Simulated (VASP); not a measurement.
VASP runs on Hf (hcp) share one base input (LDA (Ceperley-Alder, Perdew-Zunger), plane waves, VASP's LDA PAW potentials (set 64)) and change the settings named in each case.

### POSCAR
```
Hf
1
    1.5950000000    -2.7626210000     0.0000000000
    1.5950000000     2.7626210000     0.0000000000
    0.0000000000     0.0000000000     5.0500000000
Hf
2
Direct
  0.3333330000   0.6666670000   0.2500000000
  0.6666670000   0.3333330000   0.7500000000
```

**KPOINTS**
```
K-points
0
Gamma
11 11 6
0 0 0
```

**INCAR**
```
PREC = Accurate
SYSTEM = Hf
ALGO = Normal   # blocked Davidson
ISMEAR = 1
LCHARG = .FALSE.
LWAVE = .FALSE.
SIGMA = 0.1
ENCUT = 550
LREAL = .FALSE.   # projection in real space or not
LMAXMIX = 6
LASPH = .TRUE.   # aspherical one-centre terms
ISIF = 2   # forces and stress, cell fixed
NELM = 100
EDIFF = 1E-7
```

POTCAR, in this order: Hf_pv (LDA.64 set). Program: vasp_std.

The input is changed, and against the base run the energy per atom (σ→0) rises by 0.004 eV/atom; the pressure drops by 0.19 GPa. Name the change that produced these shifts.
(A) NBANDS = 11, NEDOS = 601
(B) NBANDS = 74, NEDOS = 601
(C) NBANDS = 14, NEDOS = 601
(D) NBANDS = 12, NEDOS = 601

A, NBANDS = 11, NEDOS = 601

The compound is Hf in the hcp structure. The cell was not relaxed at this level.
